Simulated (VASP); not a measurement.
OSZICAR of a VASP run on Mg$_{2}$Sn (antifluorite):

### OSZICAR
```
       N       E                     dE             d eps       ncg     rms          rms(c)
DAV:   1     0.947713584295E+02    0.94771E+02   -0.84371E+03   754   0.146E+03
DAV:   2     0.471872577257E+01   -0.90053E+02   -0.87350E+02   779   0.315E+02
DAV:   3    -0.227784452490E+01   -0.69966E+01   -0.68629E+01   974   0.850E+01
DAV:   4    -0.244098319460E+01   -0.16314E+00   -0.16311E+00   852   0.144E+01
DAV:   5    -0.244779645595E+01   -0.68133E-02   -0.68131E-02  1105   0.275E+00    0.338E+00
DAV:   6    -0.219395944793E+01    0.25384E+00   -0.29372E-01   884   0.246E+00    0.189E+00
DAV:   7    -0.212866657752E+01    0.65293E-01   -0.24525E-01   929   0.339E+00    0.465E-01
DAV:   8    -0.213067477607E+01   -0.20082E-02   -0.14689E-02   892   0.166E+00    0.176E-01
DAV:   9    -0.213091650987E+01   -0.24173E-03   -0.10698E-03   924   0.464E-01    0.286E-02
DAV:  10    -0.213091468668E+01    0.18232E-05   -0.76637E-05   891   0.609E-02    0.963E-03
DAV:  11    -0.213091916135E+01   -0.44747E-05   -0.15284E-05   829   0.377E-02    0.557E-03
DAV:  12    -0.213091918915E+01   -0.27797E-07   -0.34954E-07   905   0.762E-03
   1 F= -.21309192E+01 E0= -.21310369E+01  d E =0.353213E-03
```

Question: Which electronic solver shows in the log?

Answer: It is blocked Davidson (ALGO = Normal, or the opening steps of other solvers). The INCAR had ALGO = Normal.

Question: Can the final energy be trusted as converged?

Answer: The calculation finished and met its thresholds. It stopped with EDIFF = 1E-7, NELM = 100 (rev-vdW-DF2, plane waves, VASP's PBE PAW potentials (set 64)).

The compound is Mg2Sn in the antifluorite structure. This cell is one point of a volume scan, at 0.94 of the reference volume.
